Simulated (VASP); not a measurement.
# ZnC4 (P6/mmm) in VASP: a series of runs

Runs on ZnC4. Level: PBE. Tasks: relaxation of cell and atoms, single point.

All numbers are computed with VASP 6.6.1; they aren't measurements. Logs are shortened: lines on timing, memory, paths and dates and some standing lists are left out, and cuts for length are marked.

**1. The cell of the first run**

The structure is hexagonal, space group P6/mmm (No. 191). Conventional cell: a = 3.671 Å, b = 3.671 Å, c = 4.714 Å, α = 90.00°, β = 90.00°, γ = 120.00°. Zn (site symmetry 6/mmm) has 6 C at 1.84 Å as nearest neighbours. C (site symmetry mmm) has 4 C at 1.84 Å and 2 Zn at 1.84 Å as nearest neighbours. C (site symmetry 6/mmm) has 2 Zn at 2.36 Å as nearest neighbours.

The cell was built by a generator and needn't be a form met in nature.

**2. Relaxation of cell and atoms, PBE (random cell by space group and Wyckoff sites (P6/mmm, No. 191))**

File INCAR:

```
ALGO = Fast
EDIFF = 1E-7
EDIFFG = -0.04
ENCUT = 600
GGA = PE
IBRION = 2
ISIF = 3
ISMEAR = 0
LASPH = True
LCHARG = False
LREAL = False
LWAVE = False
NELM = 100
NSW = 90
PREC = Accurate
SIGMA = 0.1
```

File KPOINTS:

```
k-points
0
Gamma
  6 6 4
```

File POSCAR:

```
ZnC4
1.0
    3.6713615400      0.0000000000      0.0000000000
   -1.8356807700      3.1794923600      0.0000000000
    0.0000000000      0.0000000000      4.7143506500
Zn C
1 4
Direct
    0.0000000000      0.0000000000      0.0000000000
    0.5000000000      0.0000000000      0.0000000000
    0.0000000000      0.5000000000      0.0000000000
    0.5000000000      0.5000000000      0.0000000000
    0.0000000000      0.0000000000      0.5000000000
```

Potentials or basis: VASP PAW PBE potentials, release 64 (Zn, C).

The run is started by

```console
cat potpaw_PBE.64/Zn/POTCAR potpaw_PBE.64/C/POTCAR > POTCAR
mpirun -np 1 vasp_std > vasp.out
```

OUTCAR:

```text
EDIFF = 1E-7
   EDIFFG = -0.04
   ENCUT = 600
   GGA = PE
   IBRION = 2
   ISIF = 3
   ISMEAR = 0
   LASPH = True
   LREAL = False
   NELM = 100
   NSW = 90
   PREC = Accurate

 ion  position               nearest neighbor table
   1  0.000  0.000  0.000-   3 1.84   4 1.84   3 1.84   4 1.84   2 1.84   2 1.84   5 2.36   5 2.36

   2  0.500  0.000  0.000-   3 1.84   4 1.84   4 1.84   3 1.84   1 1.84   1 1.84
   3  0.000  0.500  0.000-   1 1.84   2 1.84   1 1.84   2 1.84   4 1.84   4 1.84
   4  0.500  0.500  0.000-   1 1.84   2 1.84   2 1.84   1 1.84   3 1.84   3 1.84
   5  0.000  0.000  0.500-   1 2.36   1 2.36

  LATTYP: Found a hexagonal cell.
 ALAT       =     3.6713615400
 C/A-ratio  =     1.2840878237

  Lattice vectors:

 A1 = (   3.6713615400,   0.0000000000,   0.0000000000)
 A2 = (  -1.8356807700,   3.1794923600,   0.0000000000)
 A3 = (   0.0000000000,   0.0000000000,   4.7143506500)

Analysis of symmetry for initial positions (statically):
=====================================================================
 Subroutine PRICEL returns:
 Original cell was already a primitive cell.

 Routine SETGRP: Setting up the symmetry group for a
 hexagonal supercell.

 Subroutine GETGRP returns: Found 24 space group operations
 (whereof 24 operations were pure point group operations)
 out of a pool of 24 trial point group operations.

The static configuration has the point symmetry D_6h.

Analysis of symmetry for dynamics (positions and initial velocities):
=====================================================================
 Subroutine PRICEL returns:
 Original cell was already a primitive cell.

 Routine SETGRP: Setting up the symmetry group for a
 hexagonal supercell.

 Subroutine GETGRP returns: Found 24 space group operations
 (whereof 24 operations were pure point group operations)
 out of a pool of 24 trial point group operations.

The dynamic configuration has the point symmetry D_6h.

 Subroutine INISYM returns: Found 24 space group operations
 (whereof 24 operations are pure point group operations),
 and found     1 'primitive' translations

----------------------------------------------------------------------------------------

                                     Primitive cell

  volume of cell :      55.0309

  direct lattice vectors                    reciprocal lattice vectors
     3.671361540  0.000000000  0.000000000     0.272378514  0.157257808  0.000000000
    -1.835680770  3.179492360  0.000000000     0.000000000  0.314515617  0.000000000
     0.000000000  0.000000000  4.714350650     0.000000000  0.000000000  0.212118290

[... 95 lines left out ...]
   PSTRESS=    0.0 pullay stress
   NELECT =      28.0000    total number of electrons
   NUPDOWN=      -1.0000    fix difference up-down
   EMIN   =  10.00;   EMAX   =-10.00  energy-range for DOS
   EFERMI =   0.00;   METHOD = LEGACY
   ISMEAR =     0;   SIGMA  =   0.10  broadening in eV -4-tet -1-fermi 0-gaus
   EFERMI_NEDOS =   21; number of points for ismear=-14 and -15
   IALGO  =     68    algorithm
   IMIX   =      4    mixing-type and parameters
     AMIX     =   0.40;   BMIX     =  1.00
     AMIX_MAG =   1.60;   BMIX_MAG =  1.00
  volume/ion in A,a.u.               =      11.01        74.27
  Fermi-wavevector in a.u.,A,eV,Ry     =   1.306949  2.469775 23.240317  1.708115
  Thomas-Fermi vector in A             =   2.437716
   LORBIT       =      0    0 simple, 1 ext, 2 COOP (PROOUT), +10 PAW based schemes
   GGA     = PE    functional components
   LHFCALC =     F    Hartree Fock is set to
   AEXX    =    0.0000 exact exchange contribution
   IVDW    =     0    specifies the selected vdW correction
   LEPSILON=     F    determine dielectric tensor
   LRPA    =     F    only Hartree local field effects (RPA)
 conjugate gradient relaxation of ions
 non-spin polarized calculation
 RMM-DIIS sequential band-by-band and
 Gauss-broadening in eV      SIGMA  =   0.10
  energy-cutoff  :      600.00
  volume of cell :       55.03
 maximum number of plane-waves:      1890
 NGX is ok and might be reduce to    30
   NGX = 15   NGY = 15   NGZ = 19

--------------------------------------- Ionic step        1  -------------------------------------------

 number of electron      28.0000008 magnetization

 Free energy of the ion-electron system (eV)
  ---------------------------------------------------
  ext. energy  EPLUGINS =         0.00000000
  ---------------------------------------------------
  free energy    TOTEN  =       -16.69612852 eV

  energy without entropy =      -16.67275731  energy(sigma->0) =      -16.68444291

------------------------ aborting loop because EDIFF is reached ----------------------------------------

  FORCE on cell =-STRESS in cart. coord.  units (eV):
  Direction    XX          YY          ZZ          XY          YZ          ZX
  --------------------------------------------------------------------------------------
  -------------------------------------------------------------------------------------
  Total       18.2696316     18.2696316     -1.5348706      0.0000000      0.0000000      0.0000000
  in kB      531.9043613    531.9043613    -44.6864172      0.0000000      0.0000000      0.0000000
  external PRESSURE =     339.7074351 kB  Pullay stress =       0.0000000 kB
[... 143 lines left out ...]
--------------------------------------- Ionic step        5  -------------------------------------------

 number of electron      27.9999993 magnetization

 E-fermi :   1.5718     XC(G=0):  -9.7040

 val. band max:        1.5599579281   @ k =   0.5000  -0.0000   0.0000
 cond. band min:       1.6279228483   @ k =   0.1667   0.1667   0.0000
 fundamental gap:      0.0679649201
 Fermi energy:         1.5717995071

 k-point     1 :       0.0000    0.0000    0.0000
  band No.  band energies     occupation
      1     -13.2494      2.00000
      2      -7.8961      2.00000
      3      -7.1259      2.00000
      4      -7.1259      2.00000
      5      -5.3900      2.00000
      6      -5.3900      2.00000
[... 546 lines left out ...]
--------------------------------------- Ionic step        8  -------------------------------------------

 number of electron      27.9999983 magnetization

 Free energy of the ion-electron system (eV)
  ---------------------------------------------------
  ext. energy  EPLUGINS =         0.00000000
  ---------------------------------------------------
  free energy    TOTEN  =       -19.11963389 eV

  energy without entropy =      -19.10414206  energy(sigma->0) =      -19.11188797

 E-fermi :   2.1636     XC(G=0): -10.1191

 val. band max:        2.0939216905   @ k =   0.3333   0.1667   0.2500
 cond. band min:       2.1682451235   @ k =   0.1667   0.0000   0.5000
 fundamental gap:      0.0743234330
 Fermi energy:         2.1635803077

 k-point     1 :       0.0000    0.0000    0.0000
  band No.  band energies     occupation
      1     -12.7417      2.00000
      2      -7.9058      2.00000
      3      -6.6252      2.00000
      4      -6.6252      2.00000
      5      -4.9822      2.00000
      6      -4.9822      2.00000
[... 462 lines left out ...]
  FREE ENERGIE OF THE ION-ELECTRON SYSTEM (eV)
  ---------------------------------------------------
  free  energy   TOTEN  =       -19.1196338858 eV

  energy  without entropy=      -19.1041420632  energy(sigma->0) =      -19.11188797

 reached required accuracy - stopping structural energy minimisation
```

Run time: 7.1 min. Hardware: 1 thread of AMD EPYC 7R43 (Zen 3), shared host; peak memory 0.16 GiB.

Results:

```yaml
Free_energy: -19.1196 eV
Relaxed_volume: 12.41 Å³/atom
Relaxed_cell: a = 4.184 Å, b = 4.184 Å, c = 4.092 Å, α = 90.00°, β = 90.00°, γ = 120.00°
Space_group_after_relaxing_to_0.05_Å: P6/mmm (No. 191)
Energy_gained_by_relaxing: 484.7 meV/atom
Ionic_steps: 8
Pressure_after_relaxing: 0.2 GPa
Band_gap_on_the_k_mesh: none (metal or under the smearing width)
```

Step by step:
| step | energy change (eV) | largest force (eV/Å) | pressure (GPa) | volume (Å³) |
| --- | --- | --- | --- | --- |
| 1 | 0.0000 | 0.0000 | 33.97 | 55.03 |
| 2 | -1.8930 | 0.0000 | -10.56 | 75.01 |
| 3 | -2.0961 | 0.0000 | -3.37 | 69.14 |
| 4 | -2.0959 | 0.0000 | -3.84 | 69.43 |
| 5 | -2.2497 | 0.0000 | -3.27 | 67.10 |
| 6 | -2.3879 | 0.0000 | 2.35 | 59.91 |
| 7 | -2.4215 | 0.0000 | -0.24 | 62.51 |
| 8 | -2.4235 | 0.0000 | 0.17 | 62.04 |

Final structure:
```
Zn C
1.0
     4.18412    0.00000    0.00000
    -2.09206    3.62355    0.00000
     0.00000    0.00000    4.09207
Zn C
1 4
Direct
  0.00000 0.00000 0.00000
  0.50000 0.00000 0.00000
  0.00000 0.50000 0.00000
  0.50000 0.50000 0.00000
  0.00000 0.00000 0.50000
```

Levels at points of the mesh, in eV from the Fermi level:
```
           k point  band 12  band 13  band 14  band 15  band 16  band 17
(0.00, 0.00, 0.00)    -4.49    -4.49     0.23     0.85     0.85     1.81
(0.50, 0.00, 0.00)    -1.38    -0.43    -0.33     0.74     1.23     1.49
(0.00, 0.00, 0.50)    -4.43    -2.50    -1.35     0.34     0.34     1.37
(0.50, 0.00, 0.50)    -0.58    -0.52     0.38     0.45     1.53     1.76
```

**3. Single point, PBE (random cell by space group and Wyckoff sites (P6/mmm, No. 191))**

File INCAR:

```
SYSTEM = ZnC4
  PREC = Accurate
  ENCUT = 520
  EDIFF = 1E-7
  ISMEAR = 0
  SIGMA = 0.1
  LREAL = .FALSE.
  LASPH = .TRUE.
  NELM = 100
  ALGO = Normal
  ISIF = 2
  LWAVE = .FALSE.
  LCHARG = .FALSE.
  GGA = PE
  NBANDS = 22
```

File KPOINTS:

```
Automatic mesh
0
G
  6 6 4
  0 0 0
```

POSCAR is that of step 2.

Potentials or basis: VASP PAW PBE potentials, release 64 (Zn, C).

The run is started by

```console
cat potpaw_PBE.64/Zn/POTCAR potpaw_PBE.64/C/POTCAR > POTCAR
mpirun -np 1 vasp_std > vasp.out
```

OUTCAR:

```text
SYSTEM = ZnC4
   PREC = Accurate
   ENCUT = 520
   EDIFF = 1E-7
   ISMEAR = 0
   LREAL = .FALSE.
   LASPH = .TRUE.
   NELM = 100
   ISIF = 2
   GGA = PE

 ion  position               nearest neighbor table
   1  0.000  0.000  0.000-   3 1.84   4 1.84   3 1.84   4 1.84   2 1.84   2 1.84   5 2.36   5 2.36

   2  0.500  0.000  0.000-   3 1.84   4 1.84   4 1.84   3 1.84   1 1.84   1 1.84
   3  0.000  0.500  0.000-   1 1.84   2 1.84   1 1.84   2 1.84   4 1.84   4 1.84
   4  0.500  0.500  0.000-   1 1.84   2 1.84   2 1.84   1 1.84   3 1.84   3 1.84
   5  0.000  0.000  0.500-   1 2.36   1 2.36

  LATTYP: Found a hexagonal cell.
 ALAT       =     3.6713615400
 C/A-ratio  =     1.2840878237

  Lattice vectors:

 A1 = (   3.6713615400,   0.0000000000,   0.0000000000)
 A2 = (  -1.8356807700,   3.1794923600,   0.0000000000)
 A3 = (   0.0000000000,   0.0000000000,   4.7143506500)

Analysis of symmetry for initial positions (statically):
=====================================================================
 Subroutine PRICEL returns:
 Original cell was already a primitive cell.

[... 174 lines left out ...]

 val. band max:        3.3813882157   @ k =   0.3333   0.0000   0.2500
 cond. band min:       3.3851880764   @ k =   0.3333   0.0000   0.5000
 fundamental gap:      0.0037998607
 Fermi energy:         3.3838111095

 k-point     1 :       0.0000    0.0000    0.0000
  band No.  band energies     occupation
      1     -15.1163      2.00000
      2      -7.4574      2.00000
      3      -7.4574      2.00000
      4      -6.6215      2.00000
      5      -6.0239      2.00000
      6      -5.1143      2.00000
[... 514 lines left out ...]
     21       9.7028      0.00000
     22      12.8709      0.00000

------------------------ aborting loop because EDIFF is reached ----------------------------------------

  FORCE on cell =-STRESS in cart. coord.  units (eV):
  Direction    XX          YY          ZZ          XY          YZ          ZX
  --------------------------------------------------------------------------------------
  -------------------------------------------------------------------------------------
  Total       18.3264230     18.3264229     -1.5013759      0.0000000     -0.0000000      0.0000000
  in kB      533.5577912    533.5577911    -43.7112484      0.0000000     -0.0000000      0.0000000
  external PRESSURE =     341.1347780 kB  Pullay stress =       0.0000000 kB

 VOLUME and BASIS-vectors are now :
 -----------------------------------------------------------------------------
  energy-cutoff  :      520.00
  volume of cell :       55.03
      direct lattice vectors                 reciprocal lattice vectors
     3.671361540  0.000000000  0.000000000     0.272378514  0.157257808  0.000000000
    -1.835680770  3.179492360  0.000000000     0.000000000  0.314515617  0.000000000
     0.000000000  0.000000000  4.714350650     0.000000000  0.000000000  0.212118290

 POSITION                                       TOTAL-FORCE (eV/Angst)
 -----------------------------------------------------------------------------------
      0.00000      0.00000      0.00000         0.000000      0.000000      0.000000
      1.83568      0.00000      0.00000         0.000000      0.000000      0.000000
     -0.91784      1.58975      0.00000        -0.000000      0.000000      0.000000
      0.91784      1.58975      0.00000        -0.000000      0.000000      0.000000
      0.00000      0.00000      2.35718        -0.000000      0.000000      0.000000
 -----------------------------------------------------------------------------------
    total drift:                               -0.000000     -0.000000     -0.000000

  FREE ENERGIE OF THE ION-ELECTRON SYSTEM (eV)
  ---------------------------------------------------
  free  energy   TOTEN  =       -16.6934592455 eV

  energy  without entropy=      -16.6700831396  energy(sigma->0) =      -16.68177119
```

Run time: 44 s. Hardware: 1 thread of AMD EPYC 7R43 (Zen 3), shared host; peak memory 0.14 GiB.

Results:

| Property | Result |
| --- | --- |
| Free energy | -16.6935 eV |
| Pressure | 34.1 GPa |
| Band gap on the k mesh | none (metal or under the smearing width) |

Levels at points of the mesh, in eV from the Fermi level:
```
           k point  band 10  band 11  band 12  band 13  band 14  band 15  band 16  band 17  band 18  band 19
(0.00, 0.00, 0.00)    -7.00    -6.98    -3.00    -3.00     0.33     0.89     0.89     1.89     1.89     4.94
(0.50, 0.00, 0.00)    -5.39    -3.79    -2.88    -1.12     0.48     0.53     1.76     2.05     2.28     2.32
(0.00, 0.00, 0.50)    -7.34    -4.72    -2.98    -2.98    -0.89     0.74     0.74     1.77     1.77     7.02
(0.50, 0.00, 0.50)    -6.14    -3.71    -1.79    -0.16     0.48     0.53     2.06     2.13     2.32     2.60
```

Caveat: the pressure on the cell as given is tens of GPa.
